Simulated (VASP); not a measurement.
Calculation: PBE GGA, VASP's PBE PAW potentials (set 64) (plane waves; VASP).

The input files of a VASP run:

File POSCAR:
```
Mg2Ge
1.0
  0.0000000000   3.2034967181   3.2034967181
  3.2034967181   0.0000000000   3.2034967181
  3.2034967181   3.2034967181   0.0000000000
Mg Ge
2 1
Cart
  1.6017483590   1.6017483590   1.6017483590
  4.8052450771   4.8052450771   4.7052450773
  0.0000000000   3.2034967181   3.2034967181
```

File KPOINTS:
```
Automatic mesh
0
Gamma
6 6 6
0 0 0
```

**INCAR**
```
LASPH  =  .TRUE.
LREAL  =  .FALSE.
ALGO  =  Normal
SIGMA  =  0.05   # width (eV)
EDIFF  =  1E-7   # SCF stop (eV)
ISIF  =  2
GGA  =  PE   # PBE
LWAVE  =  .FALSE.
ENCUT  =  480   # plane-wave cut-off (eV)
PREC  =  Accurate
ISMEAR  =  0
SYSTEM  =  Mg2Ge
NELM  =  100
LCHARG  =  .FALSE.
LMAXMIX  =  4   # l cut-off of mixed one-centre charges
```

POTCAR, in this order: Mg Ge_d (PBE.64 set). Program: vasp_std.

The resulting files:

**OSZICAR**
```
       N       E                     dE             d eps       ncg     rms          rms(c)
DAV:   1     0.773348621193E+02    0.77335E+02   -0.87264E+03  1226   0.217E+03
DAV:   2     0.929187776956E+00   -0.76406E+02   -0.74369E+02  1221   0.399E+02
DAV:   3    -0.852781772818E+01   -0.94570E+01   -0.91952E+01  1476   0.964E+01
DAV:   4    -0.879993362748E+01   -0.27212E+00   -0.27201E+00  1356   0.178E+01
DAV:   5    -0.880616204848E+01   -0.62284E-02   -0.62282E-02  1561   0.289E+00    0.326E+00
DAV:   6    -0.839815913611E+01    0.40800E+00   -0.57995E-01  1521   0.428E+00    0.171E+00
DAV:   7    -0.831525348102E+01    0.82906E-01   -0.29473E-01  1451   0.379E+00    0.541E-01
DAV:   8    -0.831608451065E+01   -0.83103E-03   -0.19260E-02  1476   0.238E+00    0.124E-01
DAV:   9    -0.831596613657E+01    0.11837E-03   -0.17126E-03  1481   0.738E-01    0.347E-02
DAV:  10    -0.831597488773E+01   -0.87512E-05   -0.16823E-04  1331   0.111E-01    0.121E-02
DAV:  11    -0.831598159004E+01   -0.67023E-05   -0.22663E-05  1371   0.614E-02    0.636E-03
DAV:  12    -0.831598112126E+01    0.46878E-06   -0.71419E-06  1521   0.285E-02    0.135E-03
DAV:  13    -0.831598095366E+01    0.16760E-06   -0.38225E-07  1291   0.538E-03    0.747E-04
DAV:  14    -0.831598086055E+01    0.93110E-07   -0.25949E-08   798   0.151E-03
   1 F= -.83159809E+01 E0= -.83158162E+01  d E =-.329304E-03
```

**OUTCAR**
```
------------------------ aborting loop because EDIFF is reached ----------------------------------------
  FORCE on cell =-STRESS in cart. coord.  units (eV):
  Direction    XX          YY          ZZ          XY          YZ          ZX
  --------------------------------------------------------------------------------------
  Total        0.0565423      0.0565423      0.1162320     -0.1516389      0.0000000      0.0000000
  in kB        1.3777848      1.3777848      2.8322610     -3.6950342      0.0000000      0.0000000
  external PRESSURE =       1.8626102 kB  Pullay stress =       0.0000000 kB
  volume of cell :       65.75
      direct lattice vectors                 reciprocal lattice vectors
     0.000000000  3.203496718  3.203496718    -0.156079448  0.156079448  0.156079448
     3.203496718  0.000000000  3.203496718     0.156079448 -0.156079448  0.156079448
     3.203496718  3.203496718  0.000000000     0.156079448  0.156079448 -0.156079448
 POSITION                                       TOTAL-FORCE (eV/Angst)
 -----------------------------------------------------------------------------------
      1.60175      1.60175      1.60175        -0.000000     -0.000000     -0.160552
      4.80525      4.80525      4.70525        -0.000000     -0.000000      0.395712
      0.00000      0.00000      0.00000         0.000000      0.000000     -0.235160
 -----------------------------------------------------------------------------------
    total drift:                                0.000000      0.000000      0.000018
  FREE ENERGIE OF THE ION-ELECTRON SYSTEM (eV)
  ---------------------------------------------------
  free  energy   TOTEN  =        -8.3159808606 eV

  energy  without entropy=       -8.3156515566  energy(sigma->0) =       -8.31581621
```
(Selected blocks of OUTCAR.)

**OUTCAR**
```
 val. band max:        3.5552581761   @ k =   0.0000   0.0000   0.0000

 cond. band min:       3.5927927884   @ k =   0.5000   0.5000   0.0000


 Fermi energy:         3.5652395670

 k-point     1 :       0.0000    0.0000    0.0000
  band No.  band energies     occupation
      1     -20.2257      2.00000
      2     -20.2243      2.00000
      3     -20.2207      2.00000
      4     -20.2063      2.00000
      5     -20.2052      2.00000
      6      -6.2342      2.00000
      7       3.3635      2.00000
      8       3.4701      1.99285
      9       3.5553      1.22230
     10       4.4438      0.00000
     11       6.2490      0.00000
     12       6.2662      0.00000
     13       6.2690      0.00000

 k-point     2 :       0.1667    0.0000    0.0000
  band No.  band energies     occupation
      1     -20.2257      2.00000
      2     -20.2242      2.00000
      3     -20.2206      2.00000
      4     -20.2064      2.00000
      5     -20.2054      2.00000
      6      -6.0079      2.00000
      7       1.5025      2.00000
      8       3.1764      2.00000
      9       3.2975      2.00000
     10       5.0462      0.00000
     11       6.6790      0.00000
     12       6.7239      0.00000
     13       7.1398      0.00000

 k-point     3 :       0.0000    0.0000    0.1667
  band No.  band energies     occupation
      1     -20.2256      2.00000
      2     -20.2243      2.00000
      3     -20.2208      2.00000
      4     -20.2064      2.00000
      5     -20.2053      2.00000
      6      -6.0114      2.00000
      7       1.5949      2.00000
      8       3.1213      2.00000
      9       3.2609      2.00000
     10       5.0181      0.00000
     11       6.5881      0.00000
     12       6.6622      0.00000
     13       7.2006      0.00000

 k-point     4 :       0.3333    0.0000    0.0000
  band No.  band energies     occupation
      1     -20.2256      2.00000
      2     -20.2237      2.00000
      3     -20.2201      2.00000
...
```

The compound is Mg2Ge in the antifluorite structure. This cell was strained or had an atom moved on purpose.
